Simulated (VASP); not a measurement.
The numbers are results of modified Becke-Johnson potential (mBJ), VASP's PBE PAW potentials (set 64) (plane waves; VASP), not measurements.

A VASP calculation is set up with these files.

**INCAR**
```
SYSTEM = La2O3
PREC = Accurate; ENCUT = 520; LREAL = .FALSE.
LASPH = .TRUE.
EDIFF = 1E-6; NELM = 200; ALGO = Normal
LMAXMIX = 6; LMIXTAU = .TRUE.
ISMEAR = 0; SIGMA = 0.05
METAGGA = MBJ
ISIF = 0
LWAVE = .FALSE.; LCHARG = .FALSE.
```

**POSCAR**
```
La2O3
1
    1.9521624649    -3.3812444856     0.0000000000
    1.9521624649     3.3812444856    -0.0000000000
    0.0000000000     0.0000000000     6.0398179671
La O
2 3
Direct
  0.3333330000   0.6666670000   0.2454770399
  0.6666670000   0.3333330000   0.7545229601
  0.0000000000   0.0000000000   1.0000000000
  0.3333330000   0.6666670000   0.6459031579
  0.6666670000   0.3333330000   0.3540968421
```

### KPOINTS_OPT
```
k-points along high-symmetry lines
11
Line-mode
Reciprocal
  0.000000   0.000000   0.000000 ! GAMMA
  0.500000   0.000000   0.000000 ! M

  0.500000   0.000000   0.000000 ! M
  0.333333   0.333333   0.000000 ! K

  0.333333   0.333333   0.000000 ! K
  0.000000   0.000000   0.000000 ! GAMMA

  0.000000   0.000000   0.000000 ! GAMMA
  0.000000   0.000000   0.500000 ! A

  0.000000   0.000000   0.500000 ! A
  0.500000   0.000000   0.500000 ! L

  0.500000   0.000000   0.500000 ! L
  0.333333   0.333333   0.500000 ! H

  0.333333   0.333333   0.500000 ! H
  0.000000   0.000000   0.500000 ! A

  0.500000   0.000000   0.500000 ! L
  0.500000   0.000000   0.000000 ! M

  0.333333   0.333333   0.500000 ! H
  0.333333   0.333333   0.000000 ! K
```

File KPOINTS:
```
Automatic mesh
0
Gamma
7 7 4
0 0 0
```

POTCAR, in this order: La O (PBE.64 set). Program: vasp_std. Read from the step before: WAVECAR.

The run wrote:

File OUTCAR:
```
 ion  position               nearest neighbor table
   1  0.333  0.667  0.245-   5 2.35   5 2.35   5 2.35   4 2.42   3 2.70   3 2.70   3 2.70
   2  0.667  0.333  0.755-   4 2.35   4 2.35   4 2.35   5 2.42   3 2.70   3 2.70   3 2.70
   3  0.000  0.000  0.000-   1 2.70   2 2.70   2 2.70   1 2.70   2 2.70   1 2.70
   4  0.333  0.667  0.646-   2 2.35   2 2.35   2 2.35   1 2.42
   5  0.667  0.333  0.354-   1 2.35   1 2.35   1 2.35   2 2.42
  LATTYP: Found a hexagonal cell.
 ALAT       =     3.9043248534
 C/A-ratio  =     1.5469557975
 Subroutine PRICEL returns:
 Original cell was already a primitive cell.
 Subroutine GETGRP returns: Found 12 space group operations
The static configuration has the point symmetry D_3d.
The dynamic configuration has the point symmetry D_3d.
 Subroutine INISYM returns: Found 12 space group operations
 Subroutine IBZKPT returns following result:
 Found     28 irreducible k-points:

 Following reciprocal coordinates:
            Coordinates               Weight
  0.000000  0.000000  0.000000      1.000000
  0.142857 -0.000000  0.000000      6.000000
  0.285714  0.000000  0.000000      6.000000
  0.428571 -0.000000  0.000000      6.000000
  0.142857  0.142857  0.000000      6.000000
  0.285714  0.142857  0.000000     12.000000
  0.428571  0.142857  0.000000      6.000000
  0.285714  0.285714  0.000000      6.000000
  0.000000  0.000000  0.250000      2.000000
  0.142857 -0.000000  0.250000      6.000000
 -0.000000  0.142857  0.250000      6.000000
  0.285714  0.000000  0.250000      6.000000
  0.000000  0.285714  0.250000      6.000000
  0.428571 -0.000000  0.250000      6.000000
 -0.000000  0.428571  0.250000      6.000000
  0.142857  0.142857  0.250000     12.000000
  0.285714  0.142857  0.250000     12.000000
 -0.142857  0.428571  0.250000     12.000000
  0.428571  0.142857  0.250000     12.000000
  0.285714  0.285714  0.250000     12.000000
  0.000000  0.000000  0.500000      1.000000
  0.142857 -0.000000  0.500000      6.000000
  0.285714  0.000000  0.500000      6.000000
  0.428571 -0.000000  0.500000      6.000000
  0.142857  0.142857  0.500000      6.000000
  0.285714  0.142857  0.500000     12.000000
  0.428571  0.142857  0.500000      6.000000
  0.285714  0.285714  0.500000      6.000000
   k-points           NKPTS =     28   k-points in BZ     NKDIM =     28   number of bands    NBANDS=     24
   number of dos      NEDOS =    301   number of ions     NIONS =      5
   total plane-waves  NPLWV =  43200
   dimension x,y,z NGX =    30 NGY =   30 NGZ =   48
   dimension x,y,z NGXF=    60 NGYF=   60 NGZF=   96
   ions per type =               2   3
   PREC   = accura    normal or accurate (medium, high low for compatibility)
   ISTART =      1    job   : 0-new  1-cont  2-samecut
   ICHARG =      0    charge: 1-file 2-atom 10-const
   ISPIN  =      1    spin polarized calculation?
   LNONCOLLINEAR =      F non collinear calculations
   LSORBIT =      F    spin-orbit coupling
   INIWAV =      1    electr: 0-lowe 1-rand  2-diag
   ENCUT  =  520.0 eV  38.22 Ry    6.18 a.u.   7.26  7.26 11.23*2*pi/ulx,y,z
   NELM   =    200;   NELMIN=  2; NELMDL=  0     # of ELM steps
   EDIFF  = 0.1E-05   stopping-criterion for ELM
   LREAL  =      F    real-space projection
   NLSPLINE    = F    spline interpolate recip. space projectors
   LMAXMIX     =    6 max onsite mixed and CHGCAR
   VOSKOWN=      0    Vosko Wilk Nusair interpolation
   EDIFFG = 0.1E-04   stopping-criterion for IOM
   NSW    =      0    number of steps for IOM
   NBLOCK =      1;   KBLOCK =      1    inner block; outer block
   IBRION =     -1    ionic relax: 0-MD 1-quasi-New 2-CG
   NFREE  =      0    steps in history (QN), initial steepest desc. (CG)
   ISIF   =      0    stress and relaxation
   ISYM   =      2    0-nonsym 1-usesym 2-fastsym
...
```

File OSZICAR:
```
...
DAV: 116     0.800135984094E+03   -0.15320E+02   -0.94726E+01  2376   0.172E+02    0.136E+01
DAV: 117     0.787507142327E+03   -0.12629E+02   -0.55145E+01  2664   0.111E+02    0.176E+01
DAV: 118     0.443911703341E+03   -0.34360E+03   -0.15235E+03  2328   0.798E+02    0.283E+01
DAV: 119     0.760327372322E+03    0.31642E+03   -0.11030E+03  1936   0.478E+02    0.232E+01
DAV: 120    -0.426267798907E+05   -0.43387E+05   -0.37166E+05  2272   0.605E+04    0.350E+02
DAV: 121     0.102254644433E+04    0.43649E+05   -0.86709E+03  1640   0.119E+03    0.778E+01
DAV: 122     0.793617795868E+03   -0.22893E+03   -0.30078E+03  2328   0.876E+02    0.364E+01
DAV: 123     0.781536844650E+03   -0.12081E+02   -0.10432E+03  2488   0.427E+02    0.286E+01
DAV: 124     0.776929761564E+03   -0.46071E+01   -0.40025E+02  2264   0.234E+02    0.240E+01
DAV: 125     0.503526731354E+03   -0.27340E+03   -0.13665E+03  2392   0.647E+02    0.336E+01
DAV: 126     0.554048812213E+03    0.50522E+02   -0.16050E+03  2240   0.868E+02    0.333E+01
DAV: 127     0.480407276554E+03   -0.73642E+02   -0.33454E+03  2256   0.124E+03    0.296E+01
DAV: 128     0.587120174197E+03    0.10671E+03   -0.19907E+03  2472   0.796E+02    0.278E+01
DAV: 129     0.803536653363E+03    0.21642E+03   -0.68895E+02  1880   0.363E+02    0.163E+01
DAV: 130     0.805722497031E+03    0.21858E+01   -0.13461E+02  1936   0.173E+02    0.148E+01
DAV: 131     0.685334210587E+03   -0.12039E+03   -0.57290E+02  2672   0.320E+02    0.303E+01
DAV: 132     0.590633343389E+03   -0.94701E+02   -0.34677E+02  2520   0.275E+02    0.349E+01
DAV: 133     0.785683734063E+03    0.19505E+03   -0.74838E+02  1832   0.331E+02    0.199E+01
DAV: 134     0.794876550929E+03    0.91928E+01   -0.18416E+02  1808   0.204E+02    0.170E+01
DAV: 135     0.797974183869E+03    0.30976E+01   -0.14800E+02  1968   0.205E+02    0.170E+01
DAV: 136     0.784155120234E+03   -0.13819E+02   -0.36724E+01  2024   0.104E+02    0.192E+01
DAV: 137    -0.516418740789E+02   -0.83580E+03   -0.63798E+03  2688   0.143E+03    0.389E+01
DAV: 138     0.785527304896E+03    0.83717E+03   -0.22816E+03  1776   0.525E+02    0.247E+01
DAV: 139     0.811904606774E+03    0.26377E+02   -0.42480E+02  2576   0.382E+02    0.152E+01
DAV: 140     0.815966661174E+03    0.40621E+01   -0.49533E+01  2064   0.101E+02    0.129E+01
DAV: 141     0.811913912865E+03   -0.40527E+01   -0.52062E+01  1824   0.925E+01    0.132E+01
DAV: 142     0.820376497707E+03    0.84626E+01   -0.45232E+01  2288   0.943E+01    0.121E+01
DAV: 143     0.817502172890E+03   -0.28743E+01   -0.35379E+01  2400   0.928E+01    0.112E+01
DAV: 144     0.820092948724E+03    0.25908E+01   -0.17088E+01  2568   0.678E+01    0.109E+01
DAV: 145     0.821917370841E+03    0.18244E+01   -0.54008E+00  2352   0.306E+01    0.104E+01
DAV: 146     0.825265554752E+03    0.33482E+01   -0.12659E+01  2248   0.494E+01    0.942E+00
DAV: 147     0.769119785403E+03   -0.56146E+02   -0.51953E+02  2360   0.393E+02    0.162E+01
DAV: 148     0.746288389193E+03   -0.22831E+02   -0.32975E+02  2608   0.230E+02    0.210E+01
DAV: 149     0.811774894847E+03    0.65487E+02   -0.26069E+02  2136   0.224E+02    0.131E+01
DAV: 150    -0.264335286125E+05   -0.27245E+05   -0.25988E+05  2056   0.376E+04    0.181E+02
DAV: 151     0.107562105508E+04    0.27509E+05   -0.90407E+03  1760   0.906E+02    0.485E+01
DAV: 152     0.871865922109E+03   -0.20376E+03   -0.21007E+03  2448   0.473E+02    0.197E+01
DAV: 153     0.818101953370E+03   -0.53764E+02   -0.50440E+02  2544   0.205E+02    0.138E+01
DAV: 154     0.766407185713E+03   -0.51695E+02   -0.25055E+02  2592   0.206E+02    0.186E+01
DAV: 155     0.798449248350E+03    0.32042E+02   -0.19495E+02  2016   0.194E+02    0.160E+01
DAV: 156     0.794329855846E+03   -0.41194E+01   -0.21915E+02  1912   0.166E+02    0.150E+01
DAV: 157     0.818560185454E+03    0.24230E+02   -0.70016E+01  2040   0.100E+02    0.115E+01
DAV: 158     0.809714730821E+03   -0.88455E+01   -0.20092E+01  2272   0.688E+01    0.127E+01
DAV: 159     0.797831279583E+03   -0.11883E+02   -0.97979E+01  2056   0.151E+02    0.152E+01
DAV: 160     0.782922817784E+03   -0.14908E+02   -0.66523E+01  2680   0.107E+02    0.194E+01
DAV: 161     0.799633794021E+03    0.16711E+02   -0.96093E+01  1912   0.114E+02    0.171E+01
DAV: 162     0.784795484144E+03   -0.14838E+02   -0.41338E+01  2000   0.102E+02    0.186E+01
DAV: 163    -0.496988237513E+03   -0.12818E+04   -0.92505E+03  2520   0.180E+03    0.452E+01
DAV: 164     0.828590687316E+03    0.13256E+04   -0.29571E+03  1912   0.513E+02    0.170E+01
DAV: 165     0.734068620036E+03   -0.94522E+02   -0.64979E+02  2152   0.411E+02    0.232E+01
DAV: 166     0.669572791908E+03   -0.64496E+02   -0.34624E+02  2688   0.335E+02    0.306E+01
DAV: 167     0.823521976210E+03    0.15395E+03   -0.49631E+02  1784   0.244E+02    0.131E+01
DAV: 168     0.746415139785E+03   -0.77107E+02   -0.26870E+02  2008   0.257E+02    0.214E+01
DAV: 169     0.746512685025E+03    0.97545E-01   -0.22252E+02  2096   0.267E+02    0.232E+01
DAV: 170     0.827712976044E+03    0.81200E+02   -0.19679E+02  2136   0.174E+02    0.153E+01
DAV: 171     0.806838314630E+03   -0.20875E+02   -0.13751E+02  2440   0.204E+02    0.149E+01
DAV: 172     0.805728374066E+03   -0.11099E+01   -0.46741E+01  2504   0.104E+02    0.138E+01
DAV: 173     0.823136130013E+03    0.17408E+02   -0.52141E+01  2400   0.844E+01    0.113E+01
DAV: 174     0.808101059311E+03   -0.15035E+02   -0.10098E+02  2608   0.158E+02    0.130E+01
DAV: 175     0.826765491448E+03    0.18664E+02   -0.99406E+01  2072   0.114E+02    0.102E+01
DAV: 176     0.820673549018E+03   -0.60919E+01   -0.36087E+01  2464   0.928E+01    0.117E+01
DAV: 177     0.803803542530E+03   -0.16870E+02   -0.68518E+01  2448   0.121E+02    0.144E+01
DAV: 178     0.744381220673E+03   -0.59422E+02   -0.23235E+02  2648   0.151E+02    0.216E+01
DAV: 179     0.718888360169E+03   -0.25493E+02   -0.25176E+02  2688   0.237E+02    0.223E+01
DAV: 180     0.805562611045E+03    0.86674E+02   -0.57808E+02  2040   0.303E+02    0.142E+01
DAV: 181     0.745300476596E+03   -0.60262E+02   -0.49516E+02  2328   0.395E+02    0.204E+01
DAV: 182     0.638305033126E+03   -0.10700E+03   -0.91675E+02  2632   0.526E+02    0.249E+01
DAV: 183     0.774803419359E+03    0.13650E+03   -0.10696E+03  2256   0.468E+02    0.187E+01
DAV: 184     0.753696090695E+03   -0.21107E+02   -0.67400E+02  2376   0.415E+02    0.183E+01
DAV: 185     0.727625705993E+03   -0.26070E+02   -0.70199E+02  2432   0.474E+02    0.181E+01
DAV: 186     0.789587139653E+03    0.61961E+02   -0.23800E+02  2176   0.280E+02    0.150E+01
DAV: 187     0.671804760199E+03   -0.11778E+03   -0.55786E+02  2536   0.378E+02    0.256E+01
DAV: 188    -0.277046265088E+04   -0.34423E+04   -0.25649E+04  2592   0.424E+03    0.576E+01
DAV: 189     0.852243636268E+03    0.36227E+04   -0.59412E+03  2208   0.104E+03    0.190E+01
DAV: 190     0.815899494989E+03   -0.36344E+02   -0.12841E+03  2416   0.443E+02    0.133E+01
DAV: 191     0.739425788932E+03   -0.76474E+02   -0.48443E+02  2536   0.345E+02    0.213E+01
DAV: 192     0.483712518975E+03   -0.25571E+03   -0.23144E+03  2352   0.107E+03    0.230E+01
DAV: 193     0.830006719521E+03    0.34629E+03   -0.15867E+03  1800   0.543E+02    0.142E+01
DAV: 194     0.790384885710E+03   -0.39622E+02   -0.30024E+02  2392   0.304E+02    0.161E+01
DAV: 195     0.763649255680E+03   -0.26736E+02   -0.21340E+02  2240   0.208E+02    0.190E+01
DAV: 196     0.786862646695E+03    0.23213E+02   -0.14766E+02  2064   0.207E+02    0.167E+01
DAV: 197     0.783365166098E+03   -0.34975E+01   -0.18489E+02  2168   0.215E+02    0.168E+01
DAV: 198     0.817732326303E+03    0.34367E+02   -0.20445E+02  2448   0.188E+02    0.134E+01
DAV: 199     0.817046014455E+03   -0.68631E+00   -0.29243E+01  2608   0.775E+01    0.141E+01
DAV: 200     0.818995800604E+03    0.19498E+01   -0.93391E+00  2416   0.520E+01
   1 F= 0.81899580E+03 E0= 0.81899580E+03  d E =-.244789E-22
       N       E                     dE             ncg
       N       E                     dE             ncg
       N       E                     dE             ncg
       N       E                     dE             ncg
```

OUTCAR:
```
------------------------ aborting loop EDIFF was not reached (unconverged)  ----------------------------
  volume of cell :       79.73
      direct lattice vectors                 reciprocal lattice vectors
     1.952162465 -3.381244486  0.000000000     0.256126224 -0.147874548  0.000000000
     1.952162465  3.381244486  0.000000000     0.256126224  0.147874548  0.000000000
     0.000000000  0.000000000  6.039817967     0.000000000  0.000000000  0.165567904
 POSITION                                       TOTAL-FORCE (eV/Angst)
 -----------------------------------------------------------------------------------
      1.95216      1.12708      1.48264        -0.000000     -0.000000    -24.650048
      1.95216     -1.12708      4.55718         0.000000      0.000000     24.650048
      0.00000      0.00000      0.00000         0.000000     -0.000000     -0.000000
      1.95216      1.12708      3.90114        -0.000000     -0.000000     -5.925021
      1.95216     -1.12708      2.13868        -0.000000     -0.000000      5.925021
 -----------------------------------------------------------------------------------
    total drift:                                0.000000     -0.000000      0.000000
  FREE ENERGIE OF THE ION-ELECTRON SYSTEM (eV)
  ---------------------------------------------------
  free  energy   TOTEN  =       818.9958006036 eV

  energy  without entropy=      818.9958006036  energy(sigma->0) =      818.99580060

     CMBJ =    1.0000

     CMBJA=   -0.0120

     CMBJB=    1.0230

     CMBJE=    0.5000

    CMBJ =    2.0000
```
(Selected blocks of OUTCAR.)

File stdout:
```
...
DAV: 190     0.815899494989E+03   -0.36344E+02   -0.12841E+03  2416   0.443E+02    0.133E+01
DAV: 191     0.739425788932E+03   -0.76474E+02   -0.48443E+02  2536   0.345E+02    0.213E+01
DAV: 192     0.483712518975E+03   -0.25571E+03   -0.23144E+03  2352   0.107E+03    0.230E+01
DAV: 193     0.830006719521E+03    0.34629E+03   -0.15867E+03  1800   0.543E+02    0.142E+01
DAV: 194     0.790384885710E+03   -0.39622E+02   -0.30024E+02  2392   0.304E+02    0.161E+01
DAV: 195     0.763649255680E+03   -0.26736E+02   -0.21340E+02  2240   0.208E+02    0.190E+01
DAV: 196     0.786862646695E+03    0.23213E+02   -0.14766E+02  2064   0.207E+02    0.167E+01
DAV: 197     0.783365166098E+03   -0.34975E+01   -0.18489E+02  2168   0.215E+02    0.168E+01
DAV: 198     0.817732326303E+03    0.34367E+02   -0.20445E+02  2448   0.188E+02    0.134E+01
DAV: 199     0.817046014455E+03   -0.68631E+00   -0.29243E+01  2608   0.775E+01    0.141E+01
DAV: 200     0.818995800604E+03    0.19498E+01   -0.93391E+00  2416   0.520E+01

 -----------------------------------------------------------------------------
|                                                                             |
|           W    W    AA    RRRRR   N    N  II  N    N   GGGG   !!!           |
|           W    W   A  A   R    R  NN   N  II  NN   N  G    G  !!!           |
|           W    W  A    A  R    R  N N  N  II  N N  N  G       !!!           |
|           W WW W  AAAAAA  RRRRR   N  N N  II  N  N N  G  GGG   !            |
|           WW  WW  A    A  R   R   N   NN  II  N   NN  G    G                |
|           W    W  A    A  R    R  N    N  II  N    N   GGGG   !!!           |
|                                                                             |
|     The electronic self-consistency was not achieved in the given           |
|     number of steps (NELM). The forces and other quantities evaluated       |
|     might not be reliable so examine the results carefully. If you find     |
|     spurious results, we suggest increasing NELM, if you were close to      |
|     convergence or switching to a different ALGO or adjusting the           |
|     density mixing parameters otherwise.                                    |
|                                                                             |
 -----------------------------------------------------------------------------

   1 F= 0.81899580E+03 E0= 0.81899580E+03  d E =-.244789E-22
 Start KPOINTS_OPT (optional k-point list driver)
k-point batch [1-28\99]
       N       E                     dE             ncg
k-point batch [29-56\99]
       N       E                     dE             ncg
k-point batch [57-84\99]
       N       E                     dE             ncg
k-point batch [85-99\99]
       N       E                     dE             ncg
```

Convergence was not reached.

mBJ is a potential without an energy functional, so the total energy and forces have no meaning here. Only the levels of a converged run would count, and this run's can't be trusted.

The compound is La2O3 in the a-type structure. It was relaxed first.
